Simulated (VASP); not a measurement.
Level of theory: revPBE GGA, VASP's PBE PAW potentials (set 64) (plane waves; VASP).

VASP ran on this input.

File KPOINTS:
```
Automatic
0
G
 7 7 7
0 0 0
```

### INCAR
```
LMAXMIX  =  4
ENCUT  =  520   ! plane-wave cut-off (eV)
EDIFF  =  1E-7
ALGO  =  Normal
LCHARG  =  .FALSE.
LWAVE  =  .FALSE.
NELM  =  100
ISIF  =  2   ! forces and stress, cell fixed
SIGMA  =  0.05   ! width (eV)
GGA  =  RE   ! revPBE
LREAL  =  .FALSE.
ISMEAR  =  0
SYSTEM  =  TlCl
LASPH  =  .TRUE.   ! aspherical one-centre terms
PREC  =  Accurate
```

### POSCAR
```
TlCl
1
    4.0780752282     0.0000000000     0.0000000000
    0.0000000000     4.0780752282     0.0000000000
    0.0000000000     0.0000000000     4.0780752282
Tl Cl
1 1
Direct
  0.0000000000   0.0000000000   0.0000000000
  0.5000000000   0.5000000000   0.5000000000
```

POTCAR, in this order: Tl_d Cl (PBE.64 set). Program: vasp_std.

What will the output report for the number of irreducible k-points (NKPTS), largest plane-wave count, number of space-group operations, FFT grid (NGX, NGY, NGZ)?

The number of irreducible k-points (NKPTS) is 20. The largest plane-wave count is 1841. The number of space-group operations is 48 and the FFT grid (NGX, NGY, NGZ) is 30 × 30 × 30.

The compound is TlCl in the CsCl type structure. This cell is one point of a volume scan, at 1.06 of the reference volume.
